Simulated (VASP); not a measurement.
An input for Quantum ESPRESSO's pw.x (written as the equivalent of a VASP run, and not itself run):

```
&CONTROL
  calculation = 'vc-relax'
  pseudo_dir = './pseudo'
  outdir = './out'
  tprnfor = .true.
  tstress = .true.
  nstep = 60
  forc_conv_thr = 0.00039
/
&SYSTEM
  ibrav = 0
  nat = 2
  ntyp = 1
  ecutwfc = 72
  occupations = 'smearing'
  smearing = 'methfessel-paxton'
  degauss = 0.00735
  input_dft = 'vdw-df2-b86r'
/
&ELECTRONS
  conv_thr = 7.3e-08
  electron_maxstep = 100
/
&IONS
/
&CELL
/
ATOMIC_SPECIES
  Sn 118.710 Sn.upf
CELL_PARAMETERS angstrom
     0.0000000    3.3027917    3.3027917
     3.3027917    0.0000000    3.3027917
     3.3027917    3.3027917   -0.0000000
ATOMIC_POSITIONS crystal
  Sn   0.0000000  0.0000000  0.0000000
  Sn   0.2500000  0.2500000  0.2500000
K_POINTS automatic
  9 9 9 0 0 0
```

**Question.** Translate this input to VASP (INCAR, KPOINTS, POSCAR, choice of POTCAR).

**Answer.** One answer among several that fit: 
**INCAR**
```
SYSTEM = Sn
PREC = Accurate
ENCUT = 520
EDIFF = 1E-6
NELM = 100
ALGO = Normal
LREAL = .FALSE.
LASPH = .TRUE.
ISMEAR = 1
SIGMA = 0.1
GGA = MK
PARAM1 = 0.1234568
PARAM2 = 0.7114
ZAB_VDW = -1.8867
LUSE_VDW = .TRUE.
AGGAC = 0.0
LMAXMIX = 4
LWAVE = .FALSE.
LCHARG = .FALSE.
IBRION = 2
ISIF = 3
NSW = 60
EDIFFG = -0.01
```

File POSCAR:
```
Sn
1.0
  0.0000000000   3.3027917491   3.3027917491
  3.3027917491   0.0000000000   3.3027917491
  3.3027917491   3.3027917491   0.0000000000
Sn
2
direct
  0.0000000000   0.0000000000   0.0000000000
  0.2500000000   0.2500000000   0.2500000000
```

**KPOINTS**
```
Automatic mesh
0
Gamma
9 9 9
0 0 0
```

POTCAR, in this order: Sn_d (PBE.64 set). Program: vasp_std.

Limits of the translation: the potentials are each code's own (VASP's PAW set, PseudoDojo norm-conserving files in pw.x), so ENCUT and ecutwfc are chosen apart and not converted; conv_thr bounds pw.x's estimated SCF error, while EDIFF bounds the energy change between steps; forc_conv_thr acts on force components and is met together with etot_conv_thr.

The compound is Sn in the diamond structure, grey tin, stable below 13 °C. It was relaxed first, which changed the volume by +5 %. The start is the result of an earlier pass.
